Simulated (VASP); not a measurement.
VASP runs on MnSb (NiAs type) share one base input (PBE GGA, plane waves, VASP's PBE PAW potentials (set 64)) and change the settings named in each case.

INCAR:
```
SYSTEM = MnSb
PREC = Accurate
ENCUT = 400
EDIFF = 1E-6
NELM = 100
ALGO = Normal
LREAL = .FALSE.
LASPH = .TRUE.
ISMEAR = 1
SIGMA = 0.1
GGA = PE
LMAXMIX = 4
ISPIN = 2
MAGMOM = 3.6 3.6 0.0 0.0
LORBIT = 10
LWAVE = .FALSE.
LCHARG = .FALSE.
ISIF = 2
```

File POSCAR:
```
MnSb
1
    2.0650000000    -3.5766850000     0.0000000000
    2.0650000000     3.5766850000     0.0000000000
    0.0000000000     0.0000000000     5.7900000000
Mn Sb
2 2
Direct
  0.0000000000   0.0000000000   0.5000000000
  0.0000000000   0.0000000000   0.0000000000
  0.3333330000   0.6666670000   0.2500000000
  0.6666670000   0.3333330000   0.7500000000
```

### KPOINTS
```
kpoints
0
Gamma
 8 8 5
0 0 0
```

POTCAR, in this order: Mn_pv Sb (PBE.64 set). Program: vasp_std.

```
change            pressure (GPa)  electronic steps
----------------  --------------  ----------------
base run                   -3.12                15
ALGO = Fast                -3.10                16
ALGO = VeryFast            -3.14                22
ALGO = All                 -3.10                22
ALGO = Damped              -3.11                25
ALGO = Conjugate           -3.10                22
```
 The moments were started parallel, and other spin orders were not tried in this run.

The compound is MnSb in the NiAs type structure. The cell was not relaxed at this level. All six runs reach the same total energy, so the small differences in pressure are leftovers of electronic convergence at this EDIFF, not a physical effect of ALGO.
